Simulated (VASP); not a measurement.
The system is CuReO2.

```
CELL_PARAMETERS angstrom
1.46773 0.84740 5.32843
-1.46773 0.84740 5.32843
0.00000 -1.69479 5.32843
ATOMIC_POSITIONS crystal
Cu 0.50000 0.50000 0.50000
Re 0.00000 0.00000 0.00000
O 0.26670 0.26670 0.26670
O 0.73330 0.73330 0.73330
```

The cell comes from a database or a generator and needn't be the stable form of this composition.

Base run:

- Program: VASP 6.6.1
- Functional: r2SCAN
- Potentials or basis: VASP PAW PBE potentials, release 64 (Cu, Re, O)
- Cutoff: 520 eV
- k mesh: 7 × 7 × 7
- Occupations: gaussian, width 0.05 eV
- Spin: no spin polarisation

Its results: band gap on the k mesh none (metal or under the smearing width); pressure 34.7 GPa; largest force 4.548 eV/Å.

Problem. The run is repeated on the same cell with these changes: spin from no spin polarisation to collinear spin, ferrimagnetic start. What comes out?

Solution. Band gap on the k mesh none (metal or under the smearing width); pressure 34.7 GPa; net moment -0.20 μB per cell; site moments Cu -0.01; Re -0.16; O -0.01 μB; largest force 4.412 eV/Å.

Caveats: the pressure on the cell as given is tens of GPa; the PAW data sets were made with another functional, which shifts forces and pressure a little; semilocal functionals often make such compounds metallic where correlation or magnetic order opens a gap, which also shifts bond lengths.

Not every run made on this cell is shown here.

Of two timed runs behind this (r2SCAN single point; inputs of 4 atoms), the shorter needed 6 min of wall time and the longer 11 min, on one MPI rank of Intel Xeon Platinum 8488C (Sapphire Rapids). Launch command: `mpirun -np 1 vasp_std > vasp.out`. The hosts were shared with other jobs, which can slow a run.
